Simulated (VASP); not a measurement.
# A VASP 6.6.1 single-point calculation on TlPbCl$_{3}$

INCAR

```
NSW = 0
NELM = 120
LWAVE = .FALSE.
GGA = PE
ENCUT = 520
LASPH = .TRUE.
SIGMA = 0.02
IBRION = -1
ISMEAR = -1
ISIF = 2
EDIFF = 1E-7
LREAL = .FALSE.
LCHARG = .FALSE.
PREC = Low
NBANDS = 32
```

KPOINTS

```
KPOINTS created by Atomic Simulation Environment
0
Gamma
4 4 4
0 0 0
```

POSCAR

```
Tl Pb Cl
 1.0000000000000000
     5.5975296679000000    0.0000000000000000    0.0000000000000000
     0.0000000000000000    5.5975296679000000    0.0000000000000000
     0.0000000000000000    0.0000000000000000    5.6382060962000002
 Tl  Pb  Cl
   1   1   3
Cartesian
  0.0000000000000000  0.0000000000000000  0.0000000000000000
  2.7987648339500000  2.7987648339500000  2.8191030481000001
  2.7987648339500000  2.7987648339500000  0.0000000000000000
  2.7987648339500000  0.0000000000000000  2.8191030481000001
  0.0000000000000000  2.7987648339500000  2.8191030481000001
```

The recommended PBE PAW datasets give the neutral cell 48 valence electrons.

Command

```
mpirun -np 1 vasp_std
```

Task: Predict the outcome of this run.

Result: It converged. Results: gap between bands v and c on the k mesh 1.69 eV; least direct gap on the k mesh 2.00 eV; pressure 1.1 GPa. Band v is the last that the valence electrons fill when counted band by band, and c is the next.

OSZICAR

```
N       E                     dE             d eps       ncg     rms          rms(c)
DAV:   1     0.420628140478E+03    0.42063E+03   -0.21700E+04  1152   0.137E+03
DAV:   2     0.324935484951E+02   -0.38813E+03   -0.36290E+03  1272   0.339E+02
DAV:   3    -0.161758015169E+02   -0.48669E+02   -0.47424E+02  1560   0.119E+02
DAV:   4    -0.177336099386E+02   -0.15578E+01   -0.15556E+01  1336   0.247E+01
DAV:   5    -0.177946799323E+02   -0.61070E-01   -0.61065E-01  1656   0.508E+00    0.563E+00
DAV:   6    -0.165995492041E+02    0.11951E+01   -0.16645E+00  1528   0.121E+01    0.361E+00
DAV:   7    -0.164760453599E+02    0.12350E+00   -0.86873E-01  1480   0.428E+00    0.209E+00
DAV:   8    -0.164703958568E+02    0.56495E-02   -0.16254E-01  1616   0.301E+00    0.423E-01
DAV:   9    -0.164607969739E+02    0.95989E-02   -0.38120E-02  1648   0.138E+00    0.220E-01
DAV:  10    -0.164615311584E+02   -0.73418E-03   -0.47623E-03  1512   0.388E-01    0.707E-02
DAV:  11    -0.164615650709E+02   -0.33913E-04   -0.50671E-04  1544   0.137E-01    0.209E-02
DAV:  12    -0.164615741014E+02   -0.90305E-05   -0.73608E-05  1456   0.587E-02    0.629E-03
DAV:  13    -0.164615759233E+02   -0.18219E-05   -0.41132E-06  1624   0.104E-02    0.370E-03
DAV:  14    -0.164615764472E+02   -0.52395E-06   -0.11984E-06  1392   0.753E-03    0.105E-03
DAV:  15    -0.164615764086E+02    0.38621E-07   -0.76060E-08  1080   0.183E-03
   1 F= -.16461576E+02 E0= -.16461576E+02  d E =-.149988E-10
```

On sound settings PBE gives a gap of 1.69 eV on its mesh and a pressure of 1.0 GPa for the intended cell.

Run time: the VASP run behind this (5 atoms in its input) took 38 s of wall time on one MPI rank of Intel Xeon Platinum 8488C. The host was shared with other jobs, which can slow a run.
